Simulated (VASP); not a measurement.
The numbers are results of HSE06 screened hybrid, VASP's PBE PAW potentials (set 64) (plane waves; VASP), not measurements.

The input files of a VASP run:

### KPOINTS
```
Automatic mesh
0
gamma
1 1 1
0 0 0
```

INCAR:
```
PRECFOCK  =  Fast
ENCUT  =  520   # plane-wave cut-off (eV)
LMAXMIX  =  4   # l cut-off of mixed one-centre charges
PREC  =  Normal
ALGO  =  All   # all-band CG
NUPDOWN  =  5
ISPIN  =  2   # spin-polarised
LWAVE  =  .FALSE.
EDIFF  =  1E-6   # SCF stop (eV)
LREAL  =  .FALSE.   # projection in real space or not
AEXX  =  0.25
LCHARG  =  .FALSE.
SIGMA  =  0.01
ISYM  =  0
HFSCREEN  =  0.2   # 1/Angstrom
LASPH  =  .TRUE.   # aspherical one-centre terms
LHFCALC  =  .TRUE.
GGA  =  PE   # PBE
NELM  =  200
LORBIT  =  10
MAGMOM  =  5
SYSTEM  =  Mn atom
ISMEAR  =  0   # Gaussian
```

### POSCAR
```
Mn atom
26.0
  0.4615384615   0.0000000000   0.0000000000
  0.0000000000   0.4807692308   0.0000000000
  0.0000000000   0.0000000000   0.5000000000
Mn
1
Cart
  0.0000000000   0.0000000000   0.0000000000
```

POTCAR, in this order: Mn_pv (PBE.64 set). Program: vasp_gam. Read from the step before: WAVECAR.

The resulting files:

### OUTCAR
```
 ion  position               nearest neighbor table
   1  0.000  0.000  0.000-
 Subroutine IBZKPT returns following result:
 Found      1 irreducible k-points:

 Following reciprocal coordinates:
            Coordinates               Weight
  0.000000  0.000000  0.000000      1.000000
 Subroutine IBZKPT_HF returns following result:
   k-points           NKPTS =      1   k-points in BZ     NKDIM =      1   number of bands    NBANDS=     13
   number of dos      NEDOS =    301   number of ions     NIONS =      1
   total plane-waves  NPLWV = 392000
   dimension x,y,z NGX =    70 NGY =   70 NGZ =   80
   dimension x,y,z NGXF=   140 NGYF=  140 NGZF=  160
   ions per type =               1
   PREC   = normal    normal or accurate (medium, high low for compatibility)
   ISTART =      1    job   : 0-new  1-cont  2-samecut
   ICHARG =      0    charge: 1-file 2-atom 10-const
   ISPIN  =      2    spin polarized calculation?
   LNONCOLLINEAR =      F non collinear calculations
   LSORBIT =      F    spin-orbit coupling
   INIWAV =      1    electr: 0-lowe 1-rand  2-diag
   ENCUT  =  520.0 eV  38.22 Ry    6.18 a.u.  22.31 23.24 24.17*2*pi/ulx,y,z
   NELM   =    200;   NELMIN=  2; NELMDL=  0     # of ELM steps
   EDIFF  = 0.1E-05   stopping-criterion for ELM
...
```

File OSZICAR:
```
       N       E                     dE             d eps       ncg     rms           ort
SDA:   1    -0.104885119976E+02   -0.10489E+02    0.00000E+00    13   0.141E+00   0.000E+00
CGA:   2    -0.105148133860E+02   -0.26301E-01   -0.26328E-01    13   0.549E-01   0.875E-03
CGA:   3    -0.105208779765E+02   -0.60646E-02   -0.60728E-02    13   0.160E-01   0.191E-03
CGA:   4    -0.105230041803E+02   -0.21262E-02   -0.21296E-02    13   0.430E-02   0.572E-04
CGA:   5    -0.105236816017E+02   -0.67742E-03   -0.67727E-03    13   0.181E-02  -0.567E-05
CGA:   6    -0.105240316452E+02   -0.35004E-03   -0.35017E-03    13   0.976E-03  -0.109E-04
CGA:   7    -0.105242070205E+02   -0.17538E-03   -0.17537E-03    13   0.418E-03  -0.557E-05
CGA:   8    -0.105242763394E+02   -0.69319E-04   -0.69303E-04    13   0.152E-03  -0.116E-05
CGA:   9    -0.105243052596E+02   -0.28920E-04   -0.28927E-04    13   0.551E-04  -0.735E-06
CGA:  10    -0.105243159940E+02   -0.10734E-04   -0.10733E-04    13   0.198E-04   0.150E-06
CGA:  11    -0.105243196569E+02   -0.36629E-05   -0.36628E-05    13   0.637E-05   0.225E-06
CGA:  12    -0.105243208960E+02   -0.12391E-05   -0.12382E-05    13   0.237E-05   0.120E-06
CGA:  13    -0.105243214202E+02   -0.52417E-06   -0.52657E-06    13   0.111E-05  -0.700E-07
   1 F= -.10524321E+02 E0= -.10524321E+02  d E =-.143979E-15  mag=     5.0000
```

File OUTCAR:
```
------------------------ aborting loop because EDIFF is reached ----------------------------------------
  volume of cell :     1950.00
      direct lattice vectors                 reciprocal lattice vectors
    12.000000000  0.000000000  0.000000000     0.083333333  0.000000000  0.000000000
     0.000000000 12.500000000  0.000000000     0.000000000  0.080000000  0.000000000
     0.000000000  0.000000000 13.000000000     0.000000000  0.000000000  0.076923077
 POSITION                                       TOTAL-FORCE (eV/Angst)
 -----------------------------------------------------------------------------------
      0.00000      0.00000      0.00000        -0.000005      0.000002      0.000002
 -----------------------------------------------------------------------------------
    total drift:                               -0.000005      0.000002      0.000002
  FREE ENERGIE OF THE ION-ELECTRON SYSTEM (eV)
  ---------------------------------------------------
  free  energy   TOTEN  =       -10.5243214202 eV

  energy  without entropy=      -10.5243214202  energy(sigma->0) =      -10.52432142

  exchange ACFDT corr.  =        -0.00000000  see jH, gK, PRB 81, 115126

 total charge

# of ion       s       p       d       tot
------------------------------------------
    1        0.549   5.976   4.677  11.202

 magnetization (x)

# of ion       s       p       d       tot
------------------------------------------
    1        0.058  -0.001   4.677   4.734
```
(Selected blocks of OUTCAR.)

The atom is in its high-spin 3d5 4s2 ground state, with five unpaired d electrons.

The cell is a free atom in a box.
